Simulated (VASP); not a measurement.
Calculation: LDA (Ceperley-Alder, Perdew-Zunger), VASP's LDA PAW potentials (set 64) (plane waves; VASP 6.6.1).

VASP input:

### POSCAR
```
MnO2
1
    4.3163720000     0.0000000000     0.0000000000
    0.0000000000     4.3163720000     0.0000000000
    0.0000000000     0.0000000000     2.8123190000
Mn O
2 4
Direct
  0.0000000000   0.0000000000   0.0000000000
  0.5000000000   0.5000000000   0.5000000000
  0.3049200000   0.3049200000   0.0000000000
  0.6950800000   0.6950800000   0.0000000000
  0.1950800000   0.8049200000   0.5000000000
  0.8049200000   0.1950800000   0.5000000000
```

**INCAR**
```
# general
SYSTEM  = MnO2
PREC    = Accurate
ENCUT   = 400
LREAL   = .FALSE.
LASPH   = .TRUE.

# electronic loop
EDIFF   = 1E-6
NELM    = 100
ALGO    = Normal
LMAXMIX = 4

# smearing
ISMEAR  = -1
SIGMA   = 0.1

# spin
ISPIN   = 2

# ions
ISIF    = 2

# output
LWAVE   = .FALSE.
LCHARG  = .FALSE.
LORBIT  = 11
```

File KPOINTS:
```
Regular mesh
0
Gamma
 5 5 8
```

POTCAR, in this order: Mn_pv O (LDA.64 set). Program: vasp_std. The INCAR's line for the spin-polarised start is left out here.

At this cut-off the stress carries a Pulay error, which pulls relaxed volumes low. The run has a spin-polarised start. It ends with the Mn moments parallel. Other spin orders were not tried in this run.

Problem. What does the run give for the energy per atom (σ→0), cell moment, pressure, largest force, band gap (on the k-mesh)?

Solution. 
energy per atom (σ→0): -8.829 eV/atom
cell moment: 3.99 μB
band gap (on the k-mesh): none (metal, semimetal or under 0.01 eV)
pressure: -9.04 GPa
largest force: 0.298 eV/Å

**OSZICAR**
```
...
DAV:  11    -0.530600263217E+02    0.53506E-02   -0.28797E-02  4290   0.205E+00    0.704E-01
DAV:  12    -0.530573813997E+02    0.26449E-02   -0.76230E-03  4790   0.120E+00    0.158E-01
DAV:  13    -0.530574306672E+02   -0.49268E-04   -0.55459E-04  4270   0.176E-01    0.134E-01
DAV:  14    -0.530574166714E+02    0.13996E-04   -0.47329E-04  4268   0.216E-01    0.888E-02
DAV:  15    -0.530574413972E+02   -0.24726E-04   -0.10743E-04  5050   0.132E-01    0.575E-02
DAV:  16    -0.530574281166E+02    0.13281E-04   -0.97802E-05  4230   0.855E-02    0.248E-02
DAV:  17    -0.530574277441E+02    0.37254E-06   -0.66693E-06  3336   0.267E-02
   1 F= -.53057428E+02 E0= -.52975200E+02  d E =-.164456E+00  mag=     3.9871
```

The structure comes from a computed database's MnO2 entry (rutile type) with its cell rescaled, so the pressure and forces belong to that cell; how it stands against other phases isn't given here. The cell was not relaxed at this level. The run is one of a series of settings (GGA removed, POTCAR Mn_pv O (LDA.64 set) against the base run), some of them coarse on purpose.
